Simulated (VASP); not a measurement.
```
CdI2
1.0
    4.23008     0.00000     0.00000
   -2.11504     3.66336     0.00000
    0.00000     0.00000    22.88500
Cd I
2 4
Cartesian
  0.00000   0.00000  10.58141
  0.00000   0.00000  17.88499
  0.00000   2.44224   5.00001
  2.11504   1.22112   8.85931
  0.00000   2.44224  12.30350
  2.11504   1.22112  16.16290
```

Method: PBE GGA, VASP's PBE PAW potentials (set 64) (plane waves; VASP 6.6.1). Settings: 300 eV cut-off, 7×7×1 Γ-centred mesh, Gaussian smearing of 0.27 eV, potentials Cd I.

The cell holds a wide vacuum, so values per volume refer to the whole cell.

Task: Give the energies of bands 16 to 29 at the high-symmetry points, in eV from the Fermi level.

Result: 
```json
[
 {"band": "16", "Γ": "-3.88", "M": "-4.42", "K": "-4.26"},
 {"band": "17", "Γ": "-1.62", "M": "-3.50", "K": "-3.46"},
 {"band": "18", "Γ": "-1.61", "M": "-2.95", "K": "-3.03"},
 {"band": "19", "Γ": "-1.61", "M": "-2.27", "K": "-2.88"},
 {"band": "20", "Γ": "-0.90", "M": "-2.15", "K": "-2.67"},
 {"band": "21", "Γ": "-0.90", "M": "-1.92", "K": "-2.63"},
 {"band": "22", "Γ": "-0.72", "M": "-1.69", "K": "-1.31"},
 {"band": "23", "Γ": "-0.53", "M": "-1.04", "K": "-1.27"},
 {"band": "24", "Γ": "-0.53", "M": "-0.78", "K": "-1.13"},
 {"band": "25", "Γ": "-0.39", "M": "-0.35", "K": "-0.95"},
 {"band": "26", "Γ": "0.40", "M": "-0.08", "K": "-0.26"},
 {"band": "27", "Γ": "0.40", "M": "-0.04", "K": "0.26"},
 {"band": "28", "Γ": "2.42", "M": "1.89", "K": "2.54"},
 {"band": "29", "Γ": "2.87", "M": "2.51", "K": "2.68"}
]
```

It has no gap at this level: it comes out as a metal or semimetal.

The cell is a sheet with vacuum, built from a database entry that may be metastable or hypothetical.
